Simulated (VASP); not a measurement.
Input:

```
CELL_PARAMETERS angstrom
      1.46733    -2.54150     0.00000
      1.46733     2.54150     0.00000
      0.00000     0.00000     4.63121
ATOMIC_POSITIONS crystal
  Ti 0.33333 0.66667 0.25000
  Ti 0.66667 0.33333 0.75000
```

The numbers are results of r2SCAN meta-GGA, VASP's PBE PAW potentials (set 64) (plane waves; VASP 6.6.1), not measurements. Settings: 480 eV cut-off, 18×18×10 Γ-centred mesh, first-order Methfessel-Paxton smearing of 0.10 eV, potentials Ti_sv.

Each row applies one change to this cell, which was relaxed at other settings and keeps the small stress of the first row; at a fixed cut-off the stress holds a Pulay part, so it need not integrate to ΔE exactly. Stress is in GPa, positive when the cell is compressed.

```json
[
 {"change": "none", "ΔE (meV/atom)": "0.0", "σxx": "0.35", "σyy": "0.35", "σzz": "0.41", "largest shear component, with its sign (GPa)": "0.00", "largest force (eV/Å)": "0.000"},
 {"change": "isotropic strain of +0.5 %", "ΔE (meV/atom)": "0.3", "σxx": "-1.40", "σyy": "-1.40", "σzz": "-1.28", "largest shear component, with its sign (GPa)": "0.00", "largest force (eV/Å)": "0.000"},
 {"change": "isotropic strain of -0.5 %", "ΔE (meV/atom)": "(withheld)", "σxx": "(withheld)", "σyy": "(withheld)", "σzz": "(withheld)", "largest shear component, with its sign (GPa)": "(withheld)", "largest force (eV/Å)": "(withheld)"},
 {"change": "isotropic strain of +1.0 %", "ΔE (meV/atom)": "3.4", "σxx": "-3.00", "σyy": "-3.00", "σzz": "-2.84", "largest shear component, with its sign (GPa)": "0.00", "largest force (eV/Å)": "0.000"},
 {"change": "isotropic strain of -1.0 %", "ΔE (meV/atom)": "8.1", "σxx": "4.15", "σyy": "4.15", "σzz": "4.15", "largest shear component, with its sign (GPa)": "0.00", "largest force (eV/Å)": "0.000"},
 {"change": "isotropic strain of +1.5 %", "ΔE (meV/atom)": "(withheld)", "σxx": "(withheld)", "σyy": "(withheld)", "σzz": "(withheld)", "largest shear component, with its sign (GPa)": "(withheld)", "largest force (eV/Å)": "(withheld)"},
 {"change": "isotropic strain of -1.5 %", "ΔE (meV/atom)": "16.7", "σxx": "6.20", "σyy": "6.20", "σzz": "6.20", "largest shear component, with its sign (GPa)": "0.00", "largest force (eV/Å)": "0.000"},
 {"change": "isotropic strain of +2.0 %", "ΔE (meV/atom)": "17.4", "σxx": "-6.01", "σyy": "-6.01", "σzz": "-5.77", "largest shear component, with its sign (GPa)": "0.00", "largest force (eV/Å)": "0.000"},
 {"change": "isotropic strain of -2.0 %", "ΔE (meV/atom)": "28.5", "σxx": "8.36", "σyy": "8.36", "σzz": "8.40", "largest shear component, with its sign (GPa)": "0.00", "largest force (eV/Å)": "0.000"},
 {"change": "isotropic strain of +2.5 %", "ΔE (meV/atom)": "28.2", "σxx": "-7.38", "σyy": "-7.38", "σzz": "-7.12", "largest shear component, with its sign (GPa)": "0.00", "largest force (eV/Å)": "0.000"},
 {"change": "isotropic strain of -2.5 %", "ΔE (meV/atom)": "43.7", "σxx": "10.63", "σyy": "10.63", "σzz": "10.73", "largest shear component, with its sign (GPa)": "0.00", "largest force (eV/Å)": "0.000"},
 {"change": "isotropic strain of +3.0 %", "ΔE (meV/atom)": "41.3", "σxx": "-8.66", "σyy": "-8.66", "σzz": "-8.41", "largest shear component, with its sign (GPa)": "0.00", "largest force (eV/Å)": "0.000"},
 {"change": "isotropic strain of -3.0 %", "ΔE (meV/atom)": "62.3", "σxx": "13.03", "σyy": "13.03", "σzz": "13.21", "largest shear component, with its sign (GPa)": "0.00", "largest force (eV/Å)": "0.000"}
]
```

Fill in the missing entries.

- isotropic strain of -0.5 %, ΔE (meV/atom): 2.6
- isotropic strain of -0.5 %, σxx: 2.20
- isotropic strain of -0.5 %, σyy: 2.20
- isotropic strain of -0.5 %, σzz: 2.22
- isotropic strain of -0.5 %, largest shear component, with its sign (GPa): 0.00
- isotropic strain of -0.5 %, largest force (eV/Å): 0.000
- isotropic strain of +1.5 %, ΔE (meV/atom): 9.1
- isotropic strain of +1.5 %, σxx: -4.56
- isotropic strain of +1.5 %, σyy: -4.56
- isotropic strain of +1.5 %, σzz: -4.35
- isotropic strain of +1.5 %, largest shear component, with its sign (GPa): 0.00
- isotropic strain of +1.5 %, largest force (eV/Å): 0.000

Failed runs are left out, and for metals the shear rows, which the mesh's noise covers.

The compound is Ti in the hcp structure.
